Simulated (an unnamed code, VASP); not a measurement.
## HW2CS4 in VASP and in the unnamed code

```
W S C H
1.0
     6.36000    0.00000    0.00000
    -3.18000    5.50792    0.00000
     0.00000    0.00000   14.15000
W S C H
4 8 2 2
Direct
  0.97185 0.99054 0.13053
  0.97186 0.49067 0.13054
  0.47184 0.99058 0.13062
  0.47190 0.49063 0.13059
  0.30511 0.15724 0.24157
  0.30526 0.15728 0.01957
  0.30513 0.65722 0.24159
  0.30525 0.65733 0.01958
  0.80531 0.15732 0.24156
  0.80513 0.15725 0.01958
  0.80523 0.65730 0.24159
  0.80514 0.65724 0.01953
  0.55836 0.50406 0.56451
  0.36943 0.41013 0.52132
  0.72593 0.58732 0.60288
  0.20190 0.32692 0.48293
```

Alike in both runs: functional PBE; k mesh 2 × 2 × 1; occupations gaussian, width 0.05 eV; no spin polarisation.

The unnamed code relaxed the structure, and its values are those at the end. VASP's run is a single point on that final structure, the one shown.

```csv
,VASP,unnamed code
version,VASP 6.6.1,unnamed code
potentials or method,"VASP PAW PBE potentials, release 64 (W_sv, S, C, H)","scalar-relativistic, plane waves, PAW"
plane-wave cutoff (eV),520,420
valence electrons in the cell,114,114
```

The unnamed code gave:

```
rms of the force components (eV/Å) : 0.001
```

Estimate VASP's values.

rms of the force components (eV/Å): 0.022.

Caveats: the k mesh is coarse (spacing up to 0.57 Å⁻¹), so the values aren't converged; the standard files for N, O and F lose accuracy on very short bonds; spin-orbit coupling is left out, which moves the levels of the heavy elements. As with any semilocal functional, this PBE gap is likely too small.

Time and hardware:

- unnamed code: 207 s of wall time on 1 thread of an Arm Neoverse V1, started by `dft run input.yaml --threads 1 --pin off --max-ram 3072MiB --backend cpu --events-out ev --progress --plain --runs-dir out`.

Each run was timed once on a host shared with other jobs, which can slow it. The unnamed code's time covers its whole relaxation, of 26 steps. The unnamed code was a development build.
